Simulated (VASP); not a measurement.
Calculation: PBE GGA, VASP's PBE PAW potentials (set 64) (plane waves; VASP).

VASP ran on this input.

INCAR:
```
NELM=100
EDIFF=1E-7
ALGO=Normal   # blocked Davidson
ISIF=2
LCHARG=.False.
SYSTEM=ZnSe
PREC=Accurate
LWAVE=.False.
ISMEAR=0   # Gaussian
LASPH=.True.
SIGMA=0.05
ENCUT=480
LMAXMIX=4   # l cut-off of mixed one-centre charges
GGA=PE
LREAL=.False.   # projection in real space or not
```

KPOINTS:
```
Regular mesh
0
Gamma
  8 8 8
```

**POSCAR**
```
ZnSe
5.7342940
  0.0000000000   0.4999999647   0.4849999657
  0.4849999657   0.0000000000   0.4849999657
  0.4849999657   0.4999999647   0.0000000000
Zn Se
1 1
Cartesian
  0.0000000000   0.0000000000   0.0000000000
  0.2424999829   0.2499999823   0.2424999829
```

POTCAR, in this order: Zn Se (PBE.64 set). Program: vasp_std.

What VASP printed:

### OUTCAR
```
 ion  position               nearest neighbor table
   1  0.000  0.000  0.000-   2 2.43   2 2.43   2 2.43   2 2.43
   2  0.250  0.250  0.250-   1 2.43   1 2.43   1 2.43   1 2.43
  LATTYP: Found a body centered tetragonal cell.
 ALAT       =     3.9331151495
 C/A-ratio  =     1.4579521261
 Subroutine PRICEL returns:
 Original cell was already a primitive cell.
 Subroutine GETGRP returns: Found  8 space group operations
The static configuration has the point symmetry D_2d.
The dynamic configuration has the point symmetry D_2d.
 Subroutine INISYM returns: Found  8 space group operations
 Subroutine IBZKPT returns following result:
 Found     59 irreducible k-points:

 Following reciprocal coordinates:
            Coordinates               Weight
  0.000000  0.000000  0.000000      1.000000
  0.125000  0.000000 -0.000000      8.000000
  0.250000  0.000000 -0.000000      8.000000
  0.375000  0.000000 -0.000000      8.000000
  0.500000  0.000000 -0.000000      4.000000
  0.125000  0.125000  0.000000      4.000000
  0.250000  0.125000 -0.000000     16.000000
  0.375000  0.125000 -0.000000     16.000000
  0.500000  0.125000 -0.000000     16.000000
 -0.375000  0.125000  0.000000     16.000000
 -0.250000  0.125000  0.000000     16.000000
 -0.125000  0.125000  0.000000      8.000000
  0.250000  0.250000  0.000000      4.000000
  0.375000  0.250000  0.000000     16.000000
  0.500000  0.250000 -0.000000     16.000000
 -0.375000  0.250000  0.000000     16.000000
 -0.250000  0.250000  0.000000      8.000000
  0.375000  0.375000  0.000000      4.000000
  0.500000  0.375000 -0.000000     16.000000
 -0.375000  0.375000  0.000000      8.000000
  0.500000  0.500000  0.000000      2.000000
  0.125000  0.000000  0.125000      2.000000
  0.250000  0.000000  0.125000      8.000000
  0.375000  0.000000  0.125000      8.000000
  0.500000  0.000000  0.125000      8.000000
 -0.375000  0.000000  0.125000      8.000000
 -0.250000  0.000000  0.125000      8.000000
 -0.125000  0.000000  0.125000      4.000000
  0.375000  0.250000  0.125000      8.000000
  0.500000  0.250000  0.125000     16.000000
 -0.375000  0.250000  0.125000      8.000000
  0.250000  0.375000  0.125000      8.000000
  0.500000  0.375000  0.125000      8.000000
 -0.375000  0.375000  0.125000     16.000000
 -0.250000  0.375000  0.125000      8.000000
  0.250000  0.500000  0.125000     16.000000
  0.375000  0.500000  0.125000      8.000000
 -0.375000  0.500000  0.125000      4.000000
  0.250000 -0.375000  0.125000     16.000000
  0.375000 -0.375000  0.125000     16.000000
   k-points           NKPTS =     59   k-points in BZ     NKDIM =     59   number of bands    NBANDS=     13
   number of dos      NEDOS =    301   number of ions     NIONS =      2
   total plane-waves  NPLWV =  25200
   dimension x,y,z NGX =    30 NGY =   28 NGZ =   30
   dimension x,y,z NGXF=    60 NGYF=   56 NGZF=   60
   ions per type =               1   1
   PREC   = accura    normal or accurate (medium, high low for compatibility)
   ISTART =      0    job   : 0-new  1-cont  2-samecut
   ICHARG =      2    charge: 1-file 2-atom 10-const
   ISPIN  =      1    spin polarized calculation?
   LNONCOLLINEAR =      F non collinear calculations
   LSORBIT =      F    spin-orbit coupling
   INIWAV =      1    electr: 0-lowe 1-rand  2-diag
   ENCUT  =  480.0 eV  35.28 Ry    5.94 a.u.   7.14  7.03  7.14*2*pi/ulx,y,z
   NELM   =    100;   NELMIN=  2; NELMDL= -5     # of ELM steps
   EDIFF  = 0.1E-06   stopping-criterion for ELM
   LREAL  =      F    real-space projection
   NLSPLINE    = F    spline interpolate recip. space projectors
...
```

OSZICAR:
```
       N       E                     dE             d eps       ncg     rms          rms(c)
DAV:   1     0.855088353435E+02    0.85509E+02   -0.87193E+03  1534   0.150E+03
DAV:   2    -0.775280889272E+00   -0.86284E+02   -0.82202E+02  1664   0.270E+02
DAV:   3    -0.623062544555E+01   -0.54553E+01   -0.54338E+01  1854   0.692E+01
DAV:   4    -0.628197980924E+01   -0.51354E-01   -0.51345E-01  1734   0.723E+00
DAV:   5    -0.628226091831E+01   -0.28111E-03   -0.28111E-03  1799   0.502E-01    0.520E+00
DAV:   6    -0.601080786603E+01    0.27145E+00   -0.69790E-01  2210   0.300E+01    0.390E+00
DAV:   7    -0.599309091613E+01    0.17717E-01   -0.20368E-01  1684   0.458E+00    0.163E+00
DAV:   8    -0.599322738191E+01   -0.13647E-03   -0.43952E-03  2061   0.716E-01    0.490E-01
DAV:   9    -0.599343882384E+01   -0.21144E-03   -0.11744E-03  1679   0.314E-01    0.679E-02
DAV:  10    -0.599352531962E+01   -0.86496E-04   -0.15305E-04  1799   0.124E-01    0.191E-02
DAV:  11    -0.599353626878E+01   -0.10949E-04   -0.34076E-05  1757   0.668E-02    0.611E-03
DAV:  12    -0.599353752979E+01   -0.12610E-05   -0.43620E-06  1804   0.189E-02    0.412E-03
DAV:  13    -0.599353751704E+01    0.12753E-07   -0.58367E-07  1634   0.771E-03
   1 F= -.59935375E+01 E0= -.59935375E+01  d E =-.261164E-14
```

OUTCAR:
```
------------------------ aborting loop because EDIFF is reached ----------------------------------------
  FORCE on cell =-STRESS in cart. coord.  units (eV):
  Direction    XX          YY          ZZ          XY          YZ          ZX
  --------------------------------------------------------------------------------------
  Total        1.2425391      0.9479927      1.2425391      0.0000000     -0.0000000      0.0000000
  in kB       44.8846024     34.2446188     44.8846024      0.0000000     -0.0000000      0.0000000
  external PRESSURE =      41.3379412 kB  Pullay stress =       0.0000000 kB
  volume of cell :       44.35
      direct lattice vectors                 reciprocal lattice vectors
     0.000000000  2.867146797  2.781132393    -0.179782883  0.174389397  0.179782883
     2.781132393  0.000000000  2.781132393     0.179782883 -0.174389397  0.179782883
     2.781132393  2.867146797  0.000000000     0.179782883  0.174389397 -0.179782883
  FREE ENERGIE OF THE ION-ELECTRON SYSTEM (eV)
  ---------------------------------------------------
  free  energy   TOTEN  =        -5.9935375170 eV

  energy  without entropy=       -5.9935375170  energy(sigma->0) =       -5.99353752
```
(Selected blocks of OUTCAR.)

The compound is ZnSe in the zinc blende structure. This cell was strained or had an atom moved on purpose.
